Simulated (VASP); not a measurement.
These are PBE GGA, VASP's PBE PAW potentials (set 64) (plane waves; VASP 6.6.1) values and carry that method's errors.

Input for VASP

File KPOINTS:
```
Automatic mesh
0
Gamma
11 11 11
0 0 0
```

INCAR:
```
! general
SYSTEM=KF
PREC  =Accurate
ENCUT =400   ! plane-wave cut-off (eV)
LREAL =.FALSE.   ! projection in real space or not
LASPH =.TRUE.

! electronic loop
EDIFF =1E-02   ! SCF stop (eV)
NELM  =100
ALGO  =Normal   ! blocked Davidson

! smearing
ISMEAR=0   ! Gaussian
SIGMA =0.01

! functional
GGA   =PE

! ions
ISIF  =2   ! forces and stress, cell fixed

! output
LWAVE =.FALSE.
LCHARG=.FALSE.
```

### POSCAR
```
KF
1
    0.0000000000     2.5893820000     2.5893820000
    2.5893820000     0.0000000000     2.5893820000
    2.5893820000     2.5893820000     0.0000000000
K F
1 1
Direct
  0.0000000000   0.0000000000   0.0000000000
  0.5000000000   0.5000000000   0.5000000000
```

POTCAR, in this order: K_sv F (PBE.64 set). Program: vasp_std.

What VASP printed:

**OSZICAR**
```
       N       E                     dE             d eps       ncg     rms          rms(c)
DAV:   1     0.989095028730E+02    0.98910E+02   -0.75417E+03  1352   0.108E+03
DAV:   2    -0.575176990201E+01   -0.10466E+03   -0.95671E+02  1740   0.303E+02
DAV:   3    -0.933572546056E+01   -0.35840E+01   -0.35656E+01  1744   0.530E+01
DAV:   4    -0.943067764139E+01   -0.94952E-01   -0.94908E-01  1932   0.770E+00
DAV:   5    -0.943251878775E+01   -0.18411E-02   -0.18411E-02  1468   0.971E-01    0.630E+00
DAV:   6    -0.825779897971E+01    0.11747E+01   -0.38639E+00  1464   0.186E+01    0.440E+00
DAV:   7    -0.823391075942E+01    0.23888E-01   -0.11090E-01  1784   0.302E+00    0.270E+00
DAV:   8    -0.823104201753E+01    0.28687E-02   -0.48426E-02  1456   0.258E+00
   1 F= -.82310420E+01 E0= -.82310420E+01  d E =-.198935E-59
```

**OUTCAR**
```
------------------------ aborting loop because EDIFF is reached ----------------------------------------
  FORCE on cell =-STRESS in cart. coord.  units (eV):
  Direction    XX          YY          ZZ          XY          YZ          ZX
  --------------------------------------------------------------------------------------
  Total        0.7264910      0.7264910      0.7264910      0.0000000      0.0000000      0.0000000
  in kB       33.5214240     33.5214240     33.5214240      0.0000000      0.0000000      0.0000000
  external PRESSURE =      33.5214240 kB  Pullay stress =       0.0000000 kB
  volume of cell :       34.72
      direct lattice vectors                 reciprocal lattice vectors
     0.000000000  2.589382000  2.589382000    -0.193096268  0.193096268  0.193096268
     2.589382000  0.000000000  2.589382000     0.193096268 -0.193096268  0.193096268
     2.589382000  2.589382000  0.000000000     0.193096268  0.193096268 -0.193096268
  FREE ENERGIE OF THE ION-ELECTRON SYSTEM (eV)
  ---------------------------------------------------
  free  energy   TOTEN  =        -8.2310420175 eV

  energy  without entropy=       -8.2310420175  energy(sigma->0) =       -8.23104202
```
(Selected blocks of OUTCAR.)

At this cut-off the stress carries a Pulay error, which pulls relaxed volumes low.

The structure is rock-salt KF from a computed database's entry, with the cell scaled: it is compressed here, as the positive pressure shows, and isn't the equilibrium cell. How it stands against other phases isn't given here. The cell was not relaxed at this level. The run is one of a series of settings (EDIFF = 1E-02 against the base run), some of them coarse on purpose. This loose EDIFF stops the electronic loop early, so the energy and stress are only roughly converged.
